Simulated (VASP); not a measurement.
OSZICAR of a VASP run on AlP:

OSZICAR:
```
...
DAV:  14    -0.593109502251E+02   -0.88374E-05   -0.12096E-06   391   0.323E-03
   3 F= -.59310950E+02 E0= -.59310950E+02  d E =-.850137E+00
       N       E                     dE             d eps       ncg     rms          rms(c)
DAV:   1    -0.595848401145E+02   -0.27390E+00   -0.54680E+00   558   0.101E+01    0.131E+00
DAV:   2    -0.596109216249E+02   -0.26082E-01   -0.35520E-01   756   0.259E+00    0.471E-01
DAV:   3    -0.596101842479E+02    0.73738E-03   -0.16816E-02   685   0.606E-01    0.413E-01
DAV:   4    -0.596100992296E+02    0.85018E-04   -0.25034E-03   764   0.206E-01    0.266E-01
DAV:   5    -0.596103428884E+02   -0.24366E-03   -0.13855E-03   684   0.160E-01    0.694E-02
DAV:   6    -0.596104365325E+02   -0.93644E-04   -0.37109E-04   780   0.751E-02    0.693E-02
DAV:   7    -0.596104667835E+02   -0.30251E-04   -0.62395E-05   684   0.319E-02    0.323E-02
DAV:   8    -0.596105010881E+02   -0.34305E-04   -0.24877E-05   527   0.188E-02    0.133E-02
DAV:   9    -0.596105253015E+02   -0.24213E-04   -0.59133E-06   454   0.105E-02    0.643E-03
DAV:  10    -0.596105576723E+02   -0.32371E-04   -0.75343E-06   450   0.983E-03    0.329E-03
DAV:  11    -0.596105780866E+02   -0.20414E-04   -0.32359E-06   426   0.634E-03    0.393E-03
DAV:  12    -0.596105903148E+02   -0.12228E-04   -0.20566E-06   434   0.457E-03    0.327E-03
DAV:  13    -0.596105957284E+02   -0.54136E-05   -0.96636E-07   419   0.279E-03
   4 F= -.59610596E+02 E0= -.59610596E+02  d E =-.299646E+00
       N       E                     dE             d eps       ncg     rms          rms(c)
DAV:   1    -0.597097743242E+02   -0.99184E-01   -0.82495E+00   558   0.124E+01    0.171E+00
DAV:   2    -0.597514039175E+02   -0.41630E-01   -0.55912E-01   756   0.326E+00    0.582E-01
DAV:   3    -0.597502736391E+02    0.11303E-02   -0.26477E-02   678   0.766E-01    0.523E-01
DAV:   4    -0.597501643392E+02    0.10930E-03   -0.38959E-03   788   0.261E-01    0.351E-01
DAV:   5    -0.597505501352E+02   -0.38580E-03   -0.16262E-03   663   0.179E-01    0.966E-02
DAV:   6    -0.597507235146E+02   -0.17338E-03   -0.69547E-04   748   0.103E-01    0.866E-02
DAV:   7    -0.597507722555E+02   -0.48741E-04   -0.12070E-04   649   0.462E-02    0.365E-02
DAV:   8    -0.597508038217E+02   -0.31566E-04   -0.29409E-05   565   0.213E-02    0.205E-02
DAV:   9    -0.597508278146E+02   -0.23993E-04   -0.60375E-06   433   0.115E-02    0.964E-03
DAV:  10    -0.597508670746E+02   -0.39260E-04   -0.13662E-05   467   0.136E-02    0.887E-03
DAV:  11    -0.597508799183E+02   -0.12844E-04   -0.22499E-06   440   0.748E-03    0.366E-03
DAV:  12    -0.597508890722E+02   -0.91539E-05   -0.17459E-06   391   0.504E-03
   5 F= -.59750889E+02 E0= -.59750889E+02  d E =-.439939E+00
       N       E                     dE             d eps       ncg     rms          rms(c)
DAV:   1    -0.597783805596E+02   -0.27501E-01   -0.37504E+00   558   0.805E+00    0.109E+00
DAV:   2    -0.598014666813E+02   -0.23086E-01   -0.28286E-01   684   0.239E+00    0.418E-01
DAV:   3    -0.598001564811E+02    0.13102E-02   -0.75209E-03   750   0.459E-01    0.304E-01
DAV:   4    -0.597995766423E+02    0.57984E-03   -0.34024E-03   684   0.252E-01    0.154E-01
DAV:   5    -0.597997234720E+02   -0.14683E-03   -0.99271E-04   725   0.134E-01    0.706E-02
DAV:   6    -0.597997528431E+02   -0.29371E-04   -0.62264E-05   708   0.340E-02    0.511E-02
DAV:   7    -0.597997514753E+02    0.13678E-05   -0.49865E-05   599   0.295E-02
   6 F= -.59799751E+02 E0= -.59799751E+02  d E =-.488624E-01
       N       E                     dE             d eps       ncg     rms          rms(c)
DAV:   1    -0.597997667461E+02   -0.13903E-04   -0.12682E-03   607   0.146E-01    0.190E-02
DAV:   2    -0.597997784193E+02   -0.11673E-04   -0.11194E-04   684   0.474E-02    0.123E-02
DAV:   3    -0.597997789413E+02   -0.52195E-06   -0.26054E-06   405   0.955E-03    0.955E-03
DAV:   4    -0.597997819494E+02   -0.30081E-05   -0.60537E-06   391   0.115E-02
   7 F= -.59799782E+02 E0= -.59799782E+02  d E =-.488929E-01
       N       E                     dE             d eps       ncg     rms          rms(c)
DAV:   1    -0.598206818169E+02   -0.20903E-01   -0.51567E-01   558   0.330E+00    0.322E-01
DAV:   2    -0.598226776214E+02   -0.19958E-02   -0.26511E-02   692   0.779E-01    0.175E-01
DAV:   3    -0.598227151010E+02   -0.37480E-04   -0.12864E-03   900   0.175E-01    0.133E-01
DAV:   4    -0.598226883098E+02    0.26791E-04   -0.16187E-04   684   0.573E-02    0.805E-02
DAV:   5    -0.598226969781E+02   -0.86684E-05   -0.15420E-04   684   0.599E-02    0.281E-02
DAV:   6    -0.598227012774E+02   -0.42992E-05   -0.47362E-05   700   0.296E-02
   8 F= -.59822701E+02 E0= -.59822701E+02  d E =-.229193E-01
       N       E                     dE             d eps       ncg     rms          rms(c)
DAV:   1    -0.598283374026E+02   -0.56404E-02   -0.53549E-01   558   0.336E+00    0.337E-01
DAV:   2    -0.598304398304E+02   -0.21024E-02   -0.27901E-02   692   0.795E-01    0.176E-01
DAV:   3    -0.598304810212E+02   -0.41191E-04   -0.13180E-03   900   0.179E-01    0.133E-01
DAV:   4    -0.598304592444E+02    0.21777E-04   -0.17710E-04   684   0.605E-02    0.778E-02
DAV:   5    -0.598304763356E+02   -0.17091E-04   -0.14728E-04   692   0.596E-02    0.265E-02
DAV:   6    -0.598304847231E+02   -0.83875E-05   -0.47826E-05   685   0.296E-02
   9 F= -.59830485E+02 E0= -.59830485E+02  d E =-.307028E-01
       N       E                     dE             d eps       ncg     rms          rms(c)
DAV:   1    -0.598425505326E+02   -0.12074E-01   -0.61623E-01   558   0.343E+00    0.427E-01
DAV:   2    -0.598455620584E+02   -0.30115E-02   -0.39264E-02   684   0.944E-01    0.172E-01
DAV:   3    -0.598454881656E+02    0.73893E-04   -0.17897E-03   853   0.211E-01    0.133E-01
DAV:   4    -0.598454606371E+02    0.27529E-04   -0.32912E-04   684   0.812E-02    0.685E-02
DAV:   5    -0.598454996198E+02   -0.38983E-04   -0.12494E-04   725   0.476E-02    0.210E-02
DAV:   6    -0.598455076794E+02   -0.80596E-05   -0.77702E-06   461   0.151E-02
  10 F= -.59845508E+02 E0= -.59845508E+02  d E =-.150230E-01
       N       E                     dE             d eps       ncg     rms          rms(c)
DAV:   1    -0.598468900248E+02   -0.13904E-02   -0.22245E-01   558   0.206E+00    0.261E-01
DAV:   2    -0.598480005157E+02   -0.11105E-02   -0.14234E-02   684   0.567E-01    0.100E-01
DAV:   3    -0.598479757952E+02    0.24721E-04   -0.64046E-04   853   0.126E-01    0.781E-02
DAV:   4    -0.598479686269E+02    0.71683E-05   -0.11559E-04   684   0.482E-02    0.405E-02
DAV:   5    -0.598479835481E+02   -0.14921E-04   -0.39871E-05   598   0.281E-02    0.116E-02
DAV:   6    -0.598479871651E+02   -0.36170E-05   -0.56089E-06   440   0.119E-02
  11 F= -.59847987E+02 E0= -.59847987E+02  d E =-.175024E-01
       N       E                     dE             d eps       ncg     rms          rms(c)
DAV:   1    -0.598492180552E+02   -0.12345E-02   -0.12226E-01   558   0.138E+00    0.180E-01
DAV:   2    -0.598499463925E+02   -0.72834E-03   -0.85517E-03   684   0.409E-01    0.652E-02
DAV:   3    -0.598498952613E+02    0.51131E-04   -0.18835E-04   743   0.749E-02    0.483E-02
DAV:   4    -0.598498700351E+02    0.25226E-04   -0.15287E-04   684   0.522E-02    0.212E-02
DAV:   5    -0.598498738672E+02   -0.38321E-05   -0.35351E-05   543   0.264E-02
  12 F= -.59849874E+02 E0= -.59849874E+02  d E =-.188670E-02
       N       E                     dE             d eps       ncg     rms          rms(c)
DAV:   1    -0.598499138048E+02   -0.43770E-04   -0.79263E-03   558   0.353E-01    0.485E-02
DAV:   2    -0.598499636093E+02   -0.49805E-04   -0.57453E-04   692   0.105E-01    0.154E-02
DAV:   3    -0.598499611757E+02    0.24336E-05   -0.11692E-05   455   0.205E-02    0.106E-02
DAV:   4    -0.598499614211E+02   -0.24541E-06   -0.14055E-05   405   0.176E-02
  13 F= -.59849961E+02 E0= -.59849961E+02  d E =-.197426E-02
       N       E                     dE             d eps       ncg     rms          rms(c)
DAV:   1    -0.598505936481E+02   -0.63247E-03   -0.21187E-02   558   0.622E-01    0.770E-02
DAV:   2    -0.598507400065E+02   -0.14636E-03   -0.16421E-03   701   0.183E-01    0.323E-02
DAV:   3    -0.598507305332E+02    0.94733E-05   -0.43626E-05   692   0.385E-02    0.236E-02
DAV:   4    -0.598507277239E+02    0.28093E-05   -0.32126E-05   513   0.240E-02
  14 F= -.59850728E+02 E0= -.59850728E+02  d E =-.766303E-03
       N       E                     dE             d eps       ncg     rms          rms(c)
DAV:   1    -0.598508467570E+02   -0.11622E-03   -0.79315E-02   558   0.120E+00    0.152E-01
DAV:   2    -0.598513885306E+02   -0.54177E-03   -0.60906E-03   701   0.352E-01    0.639E-02
DAV:   3    -0.598513525124E+02    0.36018E-04   -0.15496E-04   748   0.727E-02    0.452E-02
DAV:   4    -0.598513413696E+02    0.11143E-04   -0.11927E-04   692   0.450E-02    0.222E-02
DAV:   5    -0.598513437267E+02   -0.23571E-05   -0.15218E-05   481   0.196E-02
  15 F= -.59851344E+02 E0= -.59851344E+02  d E =-.138231E-02
       N       E                     dE             d eps       ncg     rms          rms(c)
DAV:   1    -0.598515531540E+02   -0.21178E-03   -0.68553E-02   558   0.986E-01    0.117E-01
DAV:   2    -0.598519218910E+02   -0.36874E-03   -0.43087E-03   677   0.290E-01    0.463E-02
DAV:   3    -0.598519008909E+02    0.21000E-04   -0.11759E-04   724   0.599E-02    0.363E-02
DAV:   4    -0.598518939742E+02    0.69167E-05   -0.37155E-05   644   0.262E-02
  16 F= -.59851894E+02 E0= -.59851894E+02  d E =-.550248E-03
```

Task: Which electronic solver shows in the log?

Result: It is blocked Davidson (ALGO = Normal, or the opening steps of other solvers). The INCAR had ALGO = Normal.

Task: Can the final energy be trusted as converged?

Result: The calculation finished and met its thresholds. It stopped with EDIFF = 1E-5, NELM = 100, NSW = 50 and EDIFFG = -0.03 after 16 ionic steps (PBE GGA, plane waves, VASP's PBE PAW potentials (set 64)).

The cell is a thin slab with vacuum, built from AlP (zinc blende): (110) face.
